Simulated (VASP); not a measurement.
# Tb2Y2H (P6/mmm) in VASP: notebook

Runs on Tb2Y2H. Level: PBE. Tasks: single point, relaxation of cell and atoms.

All numbers are computed with VASP 6.6.1; they aren't measurements. Logs are shortened: lines on timing, memory, paths and dates and some standing lists are left out, and cuts for length are marked.

### 1 The cell of the first run

It takes space group P6/mmm (No. 191, hexagonal). Conventional cell: a = 4.184 Å, b = 4.184 Å, c = 7.375 Å, α = 90.00°, β = 90.00°, γ = 120.00°. Tb (site symmetry -6m2) has 3 Tb at 2.42 Å and 3 H at 2.42 Å and 6 Y at 3.17 Å within 3.2 Å. Y (site symmetry 6mm) has 1 H at 2.05 Å within 2.7 Å. H (site symmetry 6/mmm) has 2 Y at 2.05 Å and 6 Tb at 2.42 Å within 2.7 Å.

The cell was built from a structure type or drawn by symmetry, and may not be a known phase.

### 2 Single point, PBE

File INCAR:

```
ALGO     = Normal         # electronic algorithm
EDIFF    = 1E-6           # SCF threshold, eV
ENCUT    = 500            # plane-wave cutoff, eV
GGA      = PE             # functional
GGA_COMPAT= False        
ISIF     = 2              # what is computed and relaxed
ISMEAR   = 0              # smearing method
LASPH    = True           # aspherical terms in the spheres
LCHARG   = False          # write CHGCAR
LMAXMIX  = 6              # l up to which the mixer works
LREAL    = False          # projectors in reciprocal space
LWAVE    = False          # write WAVECAR
NBANDS   = 28             # bands
NELM     = 200            # most SCF steps
PREC     = Accurate       # precision mode
SIGMA    = 0.1            # smearing width, eV
```

File KPOINTS:

```
k-points
0
Gamma
  6 6 4
```

File POSCAR:

```
Tb2Y2H
1.0
    4.1842100100      0.0000000000      0.0000000000
   -2.0921050100      3.6236321600      0.0000000000
    0.0000000000      0.0000000000      7.3749218000
Tb Y H
2 2 1
Direct
    0.3333333300      0.6666666700      0.0000000000
    0.6666666700      0.3333333300      0.0000000000
    0.0000000000      0.0000000000      0.7219461300
    0.0000000000      0.0000000000      0.2780538700
    0.0000000000      0.0000000000      0.0000000000
```

Potentials or basis: VASP PAW PBE potentials, release 64 (Tb_3, Y_sv, H), 4f in core.

Run with:

```sh
cat potpaw_PBE.64/Tb_3/POTCAR potpaw_PBE.64/Y_sv/POTCAR potpaw_PBE.64/H/POTCAR > POTCAR
mpirun -np 1 vasp_std > vasp.out
```

OUTCAR:

```text
EDIFF = 1E-6
   ENCUT = 500
   GGA = PE
   ISIF = 2
   ISMEAR = 0
   LASPH = True
   LREAL = False
   NELM = 200
   PREC = Accurate

 ion  position               nearest neighbor table
   1  0.333  0.667  0.000-   2 2.42   2 2.42   2 2.42   4 3.17   3 3.17   4 3.17   3 3.17   4 3.17
                             3 3.17
   2  0.667  0.333  0.000-   1 2.42   1 2.42   1 2.42   4 3.17   3 3.17   3 3.17   4 3.17   3 3.17
                             4 3.17
   3  0.000  0.000  0.722-   5 2.05   2 3.17   1 3.17   1 3.17   2 3.17   2 3.17   1 3.17   4 3.27
                             4 4.10
   4  0.000  0.000  0.278-   5 2.05   2 3.17   1 3.17   1 3.17   2 3.17   2 3.17   1 3.17   3 3.27
                             3 4.10
   5  0.000  0.000  0.000-   3 2.05   4 2.05

  LATTYP: Found a hexagonal cell.
 ALAT       =     4.1842100100
 C/A-ratio  =     1.7625601445

  Lattice vectors:

 A1 = (   4.1842100100,   0.0000000000,   0.0000000000)
 A2 = (  -2.0921050100,   3.6236321600,   0.0000000000)
 A3 = (   0.0000000000,   0.0000000000,   7.3749218000)

Analysis of symmetry for initial positions (statically):
=====================================================================
 Subroutine PRICEL returns:
 Original cell was already a primitive cell.

 Routine SETGRP: Setting up the symmetry group for a
 hexagonal supercell.

 Subroutine GETGRP returns: Found 24 space group operations
 (whereof 24 operations were pure point group operations)
 out of a pool of 24 trial point group operations.

The static configuration has the point symmetry D_6h.

Analysis of symmetry for dynamics (positions and initial velocities):
=====================================================================
 Subroutine PRICEL returns:
 Original cell was already a primitive cell.

 Routine SETGRP: Setting up the symmetry group for a
 hexagonal supercell.

 Subroutine GETGRP returns: Found 24 space group operations
 (whereof 24 operations were pure point group operations)
 out of a pool of 24 trial point group operations.

The dynamic configuration has the point symmetry D_6h.

 Subroutine INISYM returns: Found 24 space group operations
 (whereof 24 operations are pure point group operations),
 and found     1 'primitive' translations

[... 94 lines left out ...]
   ENCUT  =  500.0 eV  36.75 Ry    6.06 a.u.   7.63  7.63 13.45*2*pi/ulx,y,z
   NELM   =    200;   NELMIN=  2; NELMDL= -5     # of ELM steps
   EDIFF  = 0.1E-05   stopping-criterion for ELM
   LREAL  =      F    real-space projection
   EDIFFG = 0.1E-04   stopping-criterion for IOM
   NSW    =      0    number of steps for IOM
   IBRION =     -1    ionic relax: 0-MD 1-quasi-New 2-CG
   NFREE  =      0    steps in history (QN), initial steepest desc. (CG)
   ISIF   =      2    stress and relaxation
   ISYM   =      2    0-nonsym 1-usesym 2-fastsym
   POTIM  = 0.5000    time-step for ionic-motion
   TEBEG  =    0.0;   TEEND  =   0.0 temperature during run
   PSTRESS=    0.0 pullay stress
   NELECT =      41.0000    total number of electrons
   NUPDOWN=      -1.0000    fix difference up-down
   EMIN   =  10.00;   EMAX   =-10.00  energy-range for DOS
   EFERMI =   0.00;   METHOD = LEGACY
   ISMEAR =     0;   SIGMA  =   0.10  broadening in eV -4-tet -1-fermi 0-gaus
   EFERMI_NEDOS =   21; number of points for ismear=-14 and -15
   IALGO  =     38    algorithm
   IMIX   =      4    mixing-type and parameters
     AMIX     =   0.40;   BMIX     =  1.00
     AMIX_MAG =   1.60;   BMIX_MAG =  1.00
  volume/ion in A,a.u.               =      22.36       150.92
  Fermi-wavevector in a.u.,A,eV,Ry     =   1.171740  2.214267 18.680442  1.372974
  Thomas-Fermi vector in A             =   2.308179
   LORBIT       =      0    0 simple, 1 ext, 2 COOP (PROOUT), +10 PAW based schemes
   GGA     = PE    functional components
   LHFCALC =     F    Hartree Fock is set to
   AEXX    =    0.0000 exact exchange contribution
   IVDW    =     0    specifies the selected vdW correction
   LEPSILON=     F    determine dielectric tensor
   LRPA    =     F    only Hartree local field effects (RPA)
 non-spin polarized calculation
 Gauss-broadening in eV      SIGMA  =   0.10
  energy-cutoff  :      500.00
  volume of cell :      111.82
 maximum number of plane-waves:      2877
 NGX is ok and might be reduce to    32
   NGX = 15   NGY = 15   NGZ = 27

 number of electron      40.9999998 magnetization

 Free energy of the ion-electron system (eV)
  ---------------------------------------------------
  ext. energy  EPLUGINS =         0.00000000
  ---------------------------------------------------
  free energy    TOTEN  =       -18.51983163 eV

  energy without entropy =      -18.48706542  energy(sigma->0) =      -18.50344852

 E-fermi :   3.5652     XC(G=0): -10.0133

 val. band max:        3.5597941517   @ k =   0.3333   0.1667   0.5000
 cond. band min:       3.5797181934   @ k =   0.3333   0.3333   0.2500
 fundamental gap:      0.0199240417
 Fermi energy:         3.5651892302

 k-point     1 :       0.0000    0.0000    0.0000
  band No.  band energies     occupation
      1     -39.0425      2.00000
      2     -39.0081      2.00000
      3     -20.7267      2.00000
      4     -20.7267      2.00000
      5     -19.4943      2.00000
      6     -19.4364      2.00000
[... 640 lines left out ...]
     27       6.0485      0.00000
     28       6.0485      0.00000

------------------------ aborting loop because EDIFF is reached ----------------------------------------

  FORCE on cell =-STRESS in cart. coord.  units (eV):
  Direction    XX          YY          ZZ          XY          YZ          ZX
  --------------------------------------------------------------------------------------
  -------------------------------------------------------------------------------------
  Total       20.1935851     20.1935851      9.8878705     -0.0000000      0.0000000      0.0000000
  in kB      289.3403565    289.3403560    141.6766740     -0.0000004      0.0000000      0.0000000
  external PRESSURE =     240.1191288 kB  Pullay stress =       0.0000000 kB

 VOLUME and BASIS-vectors are now :
 -----------------------------------------------------------------------------
  energy-cutoff  :      500.00
  volume of cell :      111.82
      direct lattice vectors                 reciprocal lattice vectors
     4.184210010  0.000000000  0.000000000     0.238993740  0.137983101  0.000000000
    -2.092105010  3.623632160  0.000000000     0.000000000  0.275966201  0.000000000
     0.000000000  0.000000000  7.374921800     0.000000000  0.000000000  0.135594658

 POSITION                                       TOTAL-FORCE (eV/Angst)
 -----------------------------------------------------------------------------------
     -0.00000      2.41575      0.00000         0.000000     -0.000000      0.000000
      2.09211      1.20788      0.00000        -0.000000      0.000000     -0.000000
      0.00000      0.00000      5.32430         0.000000      0.000000     -1.672852
      0.00000      0.00000      2.05063         0.000000     -0.000000      1.672852
      0.00000      0.00000      0.00000         0.000000      0.000000      0.000000
 -----------------------------------------------------------------------------------
    total drift:                               -0.000000      0.000000      0.000000

  FREE ENERGIE OF THE ION-ELECTRON SYSTEM (eV)
  ---------------------------------------------------
  free  energy   TOTEN  =       -18.5198316312 eV

  energy  without entropy=      -18.4870654166  energy(sigma->0) =      -18.50344852
```

It took 47 s on 1 thread of Intel Xeon 6975P-C (Granite Rapids), shared host; peak memory 0.27 GiB.

Results:

- Free energy: -18.5198 eV
- Pressure: 24.0 GPa
- Largest force: 1.673 eV/Å
- Band gap on the k mesh: zero (an odd number of electrons rules out a gap without spin polarisation)

Forces on the atoms (eV/Å):
```
Tb   0.000  0.000  0.000
Tb   0.000  0.000  0.000
Y    0.000  0.000 -1.673
Y    0.000  0.000  1.673
H    0.000  0.000  0.000
```

Caveat: the cell stands under pressure; spin-orbit coupling is left out, which moves the levels of the heavy elements; the 4f electrons are frozen in the core, so they carry no moment and show no levels; forces of over 1 eV/Å act on the atoms, so gaps and moduli don't describe the material at rest. Spin polarisation is off, so any magnetic state and its effect on volume and gap are missing.

### 3 Single point, PBE

This run uses another cell than the first one, of 35.62 Å³/atom.

File INCAR:

```
  PREC = Accurate
  ENCUT = 500
  EDIFF = 1E-6
  ISMEAR = 0
  SIGMA = 0.1
  LREAL = F
  LASPH = T
  NELM = 200
  ALGO = Normal
  ISIF = 2
  LWAVE = F
  LCHARG = F
  GGA = PE
  NBANDS = 28
  GGA_COMPAT = F
  LMAXMIX = 6
```

File KPOINTS:

```
regular mesh
0
Gamma
  6 6 4
```

File POSCAR:

```
Tb2Y2H
1.0
    5.0463759596      0.0000000035      0.0000000000
   -2.5231879828      4.3702897763      0.0000000000
    0.0000000000      0.0000000000      8.0766697376
Tb Y H
2 2 1
Direct
    0.3333333333      0.6666666667      0.0000000000
    0.6666666667      0.3333333333      0.0000000000
    0.0000000000      0.0000000000      0.7523559684
    0.0000000000      0.0000000000      0.2476440316
    0.0000000000      0.0000000000      0.0000000000
```

Potentials or basis: VASP PAW PBE potentials, release 64 (Tb_3, Y_sv, H), 4f in core.

Run with:

```sh
cat potpaw_PBE.64/Tb_3/POTCAR potpaw_PBE.64/Y_sv/POTCAR potpaw_PBE.64/H/POTCAR > POTCAR
mpirun -np 1 vasp_std > vasp.out
```

OUTCAR:

```text
PREC = Accurate
   ENCUT = 500
   EDIFF = 1E-6
   ISMEAR = 0
   LREAL = F
   LASPH = T
   NELM = 200
   ISIF = 2
   GGA = PE

 ion  position               nearest neighbor table
   1  0.333  0.667  0.000-   2 2.91   2 2.91   2 2.91   4 3.53   3 3.53   4 3.53   3 3.53   4 3.53
                             3 3.53
   2  0.667  0.333  0.000-   1 2.91   1 2.91   1 2.91   4 3.53   3 3.53   3 3.53   4 3.53   3 3.53
                             4 3.53
   3  0.000  0.000  0.752-   5 2.00   2 3.53   1 3.53   1 3.53   2 3.53   2 3.53   1 3.53   4 4.00
                             4 4.08
   4  0.000  0.000  0.248-   5 2.00   2 3.53   1 3.53   1 3.53   2 3.53   2 3.53   1 3.53   3 4.00
                             3 4.08
   5  0.000  0.000  0.000-   3 2.00   4 2.00

  LATTYP: Found a hexagonal cell.
 ALAT       =     5.0463759596
 C/A-ratio  =     1.6004891039

  Lattice vectors:

 A1 = (   5.0463759596,   0.0000000035,   0.0000000000)
 A2 = (  -2.5231879828,   4.3702897763,   0.0000000000)
 A3 = (   0.0000000000,   0.0000000000,   8.0766697376)

Analysis of symmetry for initial positions (statically):
=====================================================================
 Subroutine PRICEL returns:
 Original cell was already a primitive cell.

 Routine SETGRP: Setting up the symmetry group for a
 hexagonal supercell.

 Subroutine GETGRP returns: Found 24 space group operations
 (whereof 24 operations were pure point group operations)
 out of a pool of 24 trial point group operations.

The static configuration has the point symmetry D_6h.

Analysis of symmetry for dynamics (positions and initial velocities):
=====================================================================
 Subroutine PRICEL returns:
 Original cell was already a primitive cell.

[... 125 lines left out ...]
   EFERMI_NEDOS =   21; number of points for ismear=-14 and -15
   IALGO  =     38    algorithm
   IMIX   =      4    mixing-type and parameters
     AMIX     =   0.40;   BMIX     =  1.00
     AMIX_MAG =   1.60;   BMIX_MAG =  1.00
  volume/ion in A,a.u.               =      35.62       240.41
  Fermi-wavevector in a.u.,A,eV,Ry     =   1.003295  1.895953 13.695641  1.006601
  Thomas-Fermi vector in A             =   2.135838
   LORBIT       =      0    0 simple, 1 ext, 2 COOP (PROOUT), +10 PAW based schemes
   GGA     = PE    functional components
   LHFCALC =     F    Hartree Fock is set to
   AEXX    =    0.0000 exact exchange contribution
   IVDW    =     0    specifies the selected vdW correction
   LEPSILON=     F    determine dielectric tensor
   LRPA    =     F    only Hartree local field effects (RPA)
 non-spin polarized calculation
 Gauss-broadening in eV      SIGMA  =   0.10
  energy-cutoff  :      500.00
  volume of cell :      178.12
 maximum number of plane-waves:      4571
 NGX is ok and might be reduce to    40
   NGX = 19   NGY = 19   NGZ = 29

 number of electron      41.0000002 magnetization

 Free energy of the ion-electron system (eV)
  ---------------------------------------------------
  ext. energy  EPLUGINS =         0.00000000
  ---------------------------------------------------
  free energy    TOTEN  =       -21.82963041 eV

  energy without entropy =      -21.78449669  energy(sigma->0) =      -21.80706355

 E-fermi :   1.4440     XC(G=0):  -8.1152

 val. band max:        1.4409658190   @ k =   0.3333   0.1667   0.5000
 cond. band min:       1.4619716088   @ k =   0.3333   0.1667   0.2500
 fundamental gap:      0.0210057898
 Fermi energy:         1.4440172917

 k-point     1 :       0.0000    0.0000    0.0000
  band No.  band energies     occupation
      1     -41.7953      2.00000
      2     -41.7894      2.00000
      3     -21.9218      2.00000
      4     -21.7977      2.00000
      5     -21.7573      2.00000
      6     -21.7573      2.00000
[... 640 lines left out ...]
     27       3.0270      0.00000
     28       3.0270      0.00000

------------------------ aborting loop because EDIFF is reached ----------------------------------------

  FORCE on cell =-STRESS in cart. coord.  units (eV):
  Direction    XX          YY          ZZ          XY          YZ          ZX
  --------------------------------------------------------------------------------------
  -------------------------------------------------------------------------------------
  Total        0.2652539      0.2652539      0.0086937      0.0000000      0.0000000     -0.0000000
  in kB        2.3858886      2.3858886      0.0781977      0.0000000      0.0000000     -0.0000000
  external PRESSURE =       1.6166583 kB  Pullay stress =       0.0000000 kB

 VOLUME and BASIS-vectors are now :
 -----------------------------------------------------------------------------
  energy-cutoff  :      500.00
  volume of cell :      178.12
      direct lattice vectors                 reciprocal lattice vectors
     5.046375960  0.000000003  0.000000000     0.198162009  0.114408890  0.000000000
    -2.523187983  4.370289776  0.000000000    -0.000000000  0.228817779  0.000000000
     0.000000000  0.000000000  8.076669738     0.000000000  0.000000000  0.123813407

 POSITION                                       TOTAL-FORCE (eV/Angst)
 -----------------------------------------------------------------------------------
     -0.00000      2.91353      0.00000        -0.000000      0.000000      0.000000
      2.52319      1.45676      0.00000         0.000000      0.000000      0.000000
      0.00000      0.00000      6.07653        -0.000000     -0.000000     -0.015276
      0.00000      0.00000      2.00014        -0.000000      0.000000      0.015276
      0.00000      0.00000      0.00000         0.000000      0.000000      0.000000
 -----------------------------------------------------------------------------------
    total drift:                                0.000000     -0.000000      0.000000

  FREE ENERGIE OF THE ION-ELECTRON SYSTEM (eV)
  ---------------------------------------------------
  free  energy   TOTEN  =       -21.8296304146 eV

  energy  without entropy=      -21.7844966913  energy(sigma->0) =      -21.80706355
```

stdout:

```text
POSCAR found type information on POSCAR TbY H
 POSCAR found :  3 types and       5 ions
 scaLAPACK will be used
 LDA part: xc-table for (Slater+PW92), standard interpolation
 POSCAR, INCAR and KPOINTS ok, starting setup
 FFT: planning ... GRIDC
 FFT: planning ... GRID_SOFT
 FFT: planning ... GRID
 WAVECAR not read
 entering main loop
```

Run time: 78 s. Hardware: 1 thread of Intel Xeon 6975P-C (Granite Rapids), shared host; peak memory 0.36 GiB.

Results:

```yaml
Free_energy: -21.8296 eV
Pressure: 0.2 GPa
Largest_force: 0.015 eV/Å
Band_gap_on_the_k_mesh: zero (an odd number of electrons rules out a gap without spin polarisation)
```

Forces in eV/Å, atoms in the order of the input:
```
Tb   0.000  0.000  0.000
Tb   0.000  0.000  0.000
Y    0.000  0.000 -0.015
Y    0.000  0.000  0.015
H    0.000  0.000  0.000
```

Caveat: spin-orbit coupling is left out, which moves the levels of the heavy elements; the 4f electrons are frozen in the core, so they carry no moment and show no levels.

[end of part 1 of 2]
